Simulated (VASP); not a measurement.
Consider the following.

```yaml
crystal:
  lattice:
    - [1.87741, 1.08392, 3.70434]
    - [-1.87741, 1.08392, 3.70434]
    - [0.00000, -2.16785, 3.70434]
  atoms:
    - { symbol: As, position: [0.22219, 0.21737, 0.24036] }
    - { symbol: As, position: [0.77781, 0.78263, 0.75964] }
```

Method: PBE GGA, VASP's PBE PAW potentials (set 64) (plane waves; VASP). Numerical set-up: 300 eV cut-off, 7×7×7 Γ-centred mesh, Gaussian smearing of 0.14 eV, potentials As.

**Question.** Which forces act on the atoms, in eV/Å?

**Answer.** 
```
atom      Fx      Fy      Fz
----  ------  ------  ------
As1   -0.079   0.505  -0.119
As2    0.079  -0.505   0.119
```

**Question.** Give the stress tensor in GPa (positive for a compressed cell).

**Answer.** 
```
 0.77   0.11  -0.42
 0.11   2.54   2.39
-0.42   2.39  -0.64
```
The pressure is its mean diagonal, 0.89 GPa.

The structure comes from a computed database's As entry; how it stands against other phases isn't given here. The cell was not relaxed at this level, atoms are displaced from their ideal sites.
